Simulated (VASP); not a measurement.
Consider the following.

```yaml
crystal:
  lattice:
    - [3.88220, 0.00000, 0.00000]
    - [0.00000, 3.88220, 0.00000]
    - [0.00000, 0.00000, 3.88220]
  atoms:
    - { symbol: Nb, position: [0.00000, 0.00000, 0.00000] }
    - { symbol: Ir, position: [0.50000, 0.50000, 0.00000] }
    - { symbol: Ir, position: [0.00000, 0.50000, 0.50000] }
    - { symbol: Ir, position: [0.50000, 0.00000, 0.50000] }
```

Computed with PBEsol GGA, VASP's PBE PAW potentials (set 64) (plane waves; VASP 6.6.1). Settings: 480 eV cut-off, 8×8×8 Γ-centred mesh, first-order Methfessel-Paxton smearing of 0.10 eV, potentials Nb_sv Ir.

Each row applies one change to this cell, which was relaxed at other settings and keeps the small stress of the first row; at a fixed cut-off the stress holds a Pulay part, so it need not integrate to ΔE exactly. Stress is in GPa, positive when the cell is compressed.

```
change                                    ΔE (meV/atom)     σxx     σyy     σzz  largest shear component, with its sign (GPa)
----------------------------------------  -------------  ------  ------  ------  --------------------------------------------
none                                                0.0    0.06    0.06    0.06                                          0.00
isotropic strain of +2.0 %                         52.0  -17.88  -17.88  -17.88                                          0.00
uniaxial strain of +1.0 % along y                   2.4   -2.20   -5.53   -2.20                                          0.00
biaxial strain of -3.0 % in the xy plane           74.7   28.98   28.98   16.51                                          0.00
uniaxial strain of +1.0 % along z                   2.4   -2.20   -2.20   -5.53                                          0.00
isotropic strain of -3.0 %                        146.8   39.73   39.73   39.73                                          0.00
```

Failed runs are left out, and for metals the shear rows, which the mesh's noise covers.

The structure comes from a computed database's NbIr3 entry (Pm-3m); how it stands against other phases isn't given here.
